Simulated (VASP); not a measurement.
Data:

```
CELL_PARAMETERS angstrom
      1.67495     0.96703     3.73200
     -1.67495     0.96703     3.73200
      0.00000    -1.93407     3.73200
ATOMIC_POSITIONS crystal
  O  0.94539 0.94539 0.94539
  O  0.05461 0.05461 0.05461
```

The numbers are results of LDA (Ceperley-Alder, Perdew-Zunger), VASP's LDA PAW potentials (set 64) (plane waves; VASP), not measurements. Numerical set-up: 520 eV cut-off, 8×8×8 Γ-centred mesh, Gaussian smearing of 0.050 eV, potentials O.

Energy and stress use the plane-wave basis of the starting cell. The run has a spin-polarised start. Other spin orders were not tried in this run.

**Question.** The ions, cell shape and volume are relaxed. Give the cell that the relaxation ends in.

**Answer.** 
```
CELL_PARAMETERS angstrom
      1.56097     0.90122     3.42151
     -1.56097     0.90122     3.42151
      0.00000    -1.80245     3.42151
ATOMIC_POSITIONS crystal
  O  0.94045 0.94045 0.94045
  O  0.05955 0.05955 0.05955
```
Space group R-3m (166), at a tolerance of 0.03 Å. The cell ends with 2.00 μB, on the sites 0.81 0.81 μB.

**Question.** How do energy and volume change from the first to the last step?

**Answer.** The energy (σ→0) changes by -14.6 meV/atom and the volume by -20.4 %, in 24 ionic steps.

The structure comes from a computed database's O entry (R-3m); how it stands against other phases isn't given here. This run relaxes it. Symmetry was kept, so distortions that lower it aren't found.
